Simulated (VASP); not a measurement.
Calculation: PBEsol GGA, VASP's PBE PAW potentials (set 64) (plane waves; VASP 6.6.1).

Input for VASP

**KPOINTS**
```
k-points along high-symmetry lines
15
Line-mode
Reciprocal
  0.000000   0.000000   0.000000 ! GAMMA
  0.500000   0.000000   0.500000 ! X

  0.500000   0.000000   0.500000 ! X
  0.625000   0.250000   0.625000 ! U

  0.375000   0.375000   0.750000 ! K
  0.000000   0.000000   0.000000 ! GAMMA

  0.000000   0.000000   0.000000 ! GAMMA
  0.500000   0.500000   0.500000 ! L

  0.500000   0.500000   0.500000 ! L
  0.500000   0.250000   0.750000 ! W

  0.500000   0.250000   0.750000 ! W
  0.500000   0.000000   0.500000 ! X
```

### INCAR
```
SYSTEM = VAl
PREC = Accurate
ENCUT = 400
EDIFF = 1E-7
NELM = 100
ALGO = Normal
LREAL = .FALSE.
LASPH = .TRUE.
ISMEAR = 0
SIGMA = 0.05
GGA = PS
LMAXMIX = 4
LWAVE = .FALSE.
LCHARG = .FALSE.
LORBIT = 11
ICHARG = 11
```

POSCAR:
```
VAl
1
    0.0000000000     2.4952239489     2.4952239489
    2.4952239489    -0.0000000000     2.4952239489
    2.4952239489     2.4952239489    -0.0000000000
V Al
1 1
Direct
  0.0000000000   0.0000000000   0.0000000000
  0.5000000000   0.5000000000   0.5000000000
```

POTCAR, in this order: V_sv Al (PBE.64 set). Program: vasp_std. Read from the step before: CHGCAR.

What VASP printed:

**OUTCAR**
```
 ion  position               nearest neighbor table
   1  0.000  0.000  0.000-   2 2.50   2 2.50   2 2.50   2 2.50   2 2.50   2 2.50
   2  0.500  0.500  0.500-   1 2.50   1 2.50   1 2.50   1 2.50   1 2.50   1 2.50
  LATTYP: Found a face centered cubic cell.
 ALAT       =     4.9904478978
 Subroutine PRICEL returns:
 Original cell was already a primitive cell.
 Subroutine GETGRP returns: Found 48 space group operations
The static configuration has the point symmetry O_h .
The dynamic configuration has the point symmetry O_h .
 Subroutine INISYM returns: Found 48 space group operations
   k-points           NKPTS =     90   k-points in BZ     NKDIM =     90   number of bands    NBANDS=     12
   number of dos      NEDOS =    301   number of ions     NIONS =      2
   total plane-waves  NPLWV =  13824
   dimension x,y,z NGX =    24 NGY =   24 NGZ =   24
   dimension x,y,z NGXF=    48 NGYF=   48 NGZF=   48
   ions per type =               1   1
   PREC   = accura    normal or accurate (medium, high low for compatibility)
   ISTART =      0    job   : 0-new  1-cont  2-samecut
   ICHARG =     11    charge: 1-file 2-atom 10-const
   ISPIN  =      1    spin polarized calculation?
   LNONCOLLINEAR =      F non collinear calculations
   LSORBIT =      F    spin-orbit coupling
   INIWAV =      1    electr: 0-lowe 1-rand  2-diag
   ENCUT  =  400.0 eV  29.40 Ry    5.42 a.u.   5.75  5.75  5.75*2*pi/ulx,y,z
   NELM   =    100;   NELMIN=  2; NELMDL= -5     # of ELM steps
   EDIFF  = 0.1E-06   stopping-criterion for ELM
   LREAL  =      F    real-space projection
   NLSPLINE    = F    spline interpolate recip. space projectors
   LMAXMIX     =    4 max onsite mixed and CHGCAR
   VOSKOWN=      0    Vosko Wilk Nusair interpolation
   EDIFFG = 0.1E-05   stopping-criterion for IOM
   NSW    =      0    number of steps for IOM
   NBLOCK =      1;   KBLOCK =      1    inner block; outer block
   IBRION =     -1    ionic relax: 0-MD 1-quasi-New 2-CG
   NFREE  =      0    steps in history (QN), initial steepest desc. (CG)
   ISIF   =      2    stress and relaxation
   ISYM   =      2    0-nonsym 1-usesym 2-fastsym
   TEIN   =    0.0    initial temperature
   TEBEG  =    0.0;   TEEND  =   0.0 temperature during run
...
```

**OSZICAR**
```
       N       E                     dE             d eps       ncg     rms          rms(c)
DAV:   1     0.878436878995E+02    0.87844E+02   -0.74919E+03  2216   0.111E+03
DAV:   2    -0.999167176775E+01   -0.97835E+02   -0.94077E+02  2232   0.316E+02
DAV:   3    -0.120096060631E+02   -0.20179E+01   -0.19642E+01  2724   0.493E+01
DAV:   4    -0.120320025683E+02   -0.22397E-01   -0.22314E-01  2496   0.479E+00
DAV:   5    -0.120324183964E+02   -0.41583E-03   -0.41564E-03  2720   0.602E-01
DAV:   6    -0.120324274046E+02   -0.90082E-05   -0.90078E-05  2624   0.814E-02
DAV:   7    -0.120324276268E+02   -0.22218E-06   -0.22173E-06  2732   0.128E-02
DAV:   8    -0.120324276329E+02   -0.60768E-08   -0.73681E-08  1852   0.215E-03
   1 F= -.12032428E+02 E0= -.12029529E+02  d E =-.579685E-02
```

### OUTCAR
```
 val. band max:        7.9130021382   @ k =   0.0357   0.0000   0.0357

 cond. band min:       7.9344028045   @ k =   0.0714   0.0000   0.0714



 k-point     1 :       0.0000    0.0000    0.0000
  band No.  band energies     occupation
      1     -55.7783      2.00000
      2     -29.7539      2.00000
      3     -29.7539      2.00000
      4     -29.7539      2.00000
      5      -0.8701      2.00000
      6       7.5369      2.00000
      7       7.5369      2.00000
      8       7.5369      2.00000
      9       7.9057      1.27109
     10       7.9057      1.27099
     11      14.5973      0.00000
     12      14.5973      0.00000

 k-point     2 :       0.0357    0.0000    0.0357
  band No.  band energies     occupation
      1     -55.7782      2.00000
      2     -29.7549      2.00000
      3     -29.7542      2.00000
      4     -29.7542      2.00000
      5      -0.8373      2.00000
      6       7.5142      2.00000
      7       7.5442      2.00000
      8       7.5442      2.00000
      9       7.8690      1.83390
     10       7.9130      1.11048
     11      14.5582      0.00000
     12      14.5646      0.00000

 k-point     3 :       0.0714    0.0000    0.0714
  band No.  band energies     occupation
      1     -55.7782      2.00000
      2     -29.7576      2.00000
      3     -29.7554      2.00000
      4     -29.7554      2.00000
      5      -0.7394      2.00000
      6       7.4482      2.00000
      7       7.5665      2.00000
      8       7.5665      2.00000
      9       7.7619      1.99999
     10       7.9344      0.64094
     11      14.4396      0.00000
     12      14.4396      0.00000

 k-point     4 :       0.1071    0.0000    0.1071
  band No.  band energies     occupation
      1     -55.7778      2.00000
      2     -29.7615      2.00000
      3     -29.7568      2.00000
      4     -29.7568      2.00000
      5      -0.5776      2.00000
      6       7.3441      2.00000
      7       7.5918      2.00000
...
```

The density is held fixed in this step, so its total energy and stress have no physical meaning. The occupations, and the Fermi level behind them, come from the k-points of the path alone, not from a regular mesh. Bands are partly filled, so this is a metal: the printed "val. band max" and "cond. band min" are only the nearest levels on either side of that Fermi level, not the edges of a gap.

The structure was generated: VAl was put into the rock salt type (Fm-3m), which need not be its known phase. It was relaxed first, which changed the volume by -40 %. The run is not spin-polarised, so no magnetic state was tried.
